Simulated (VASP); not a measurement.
Input:

```yaml
crystal:
  lattice:
    - [10.19061, -2.19021, -0.00647]
    - [10.19061, 2.19021, -0.00647]
    - [9.72227, 0.00000, 3.75806]
  atoms:
    - { symbol: Bi, position: [0.39971, 0.39971, 0.39971] }
    - { symbol: Bi, position: [0.60029, 0.60029, 0.60029] }
    - { symbol: Te, position: [0.00000, 0.00000, 0.00000] }
    - { symbol: Te, position: [0.20995, 0.20995, 0.20995] }
    - { symbol: Te, position: [0.79005, 0.79005, 0.79005] }
```

Level of theory: PBEsol GGA, VASP's PBE PAW potentials (set 64) (plane waves; VASP). Numerical set-up: 520 eV cut-off, 7×7×7 Γ-centred mesh, tetrahedra with Blöchl corrections, potentials Bi_d Te.

Spin–orbit coupling is left out, though it is strong in Bi and Te and can change their field gradients. The cores are frozen, which also limits the accuracy. Without a dispersion term in the relaxation, distances and binding between the weakly bound layers, chains or molecules are unreliable, and so is what depends on them.

Give the principal components of the electric field gradient (V/Å²) and the asymmetry η at each nucleus.

| atom | Vxx | Vyy | Vzz | η |
|---|---|---|---|---|
| Bi1 | -11.8 | -11.8 | 23.5 | 0.00 |
| Bi2 | -11.8 | -11.8 | 23.5 | 0.00 |
| Te3 | -42.6 | -42.6 | 85.3 | 0.00 |
| Te4 | -2.4 | -2.4 | 4.8 | 0.00 |
| Te5 | -2.4 | -2.4 | 4.8 | 0.00 |

The compound is Bi2Te3 in the tetradymite structure. It was relaxed first.
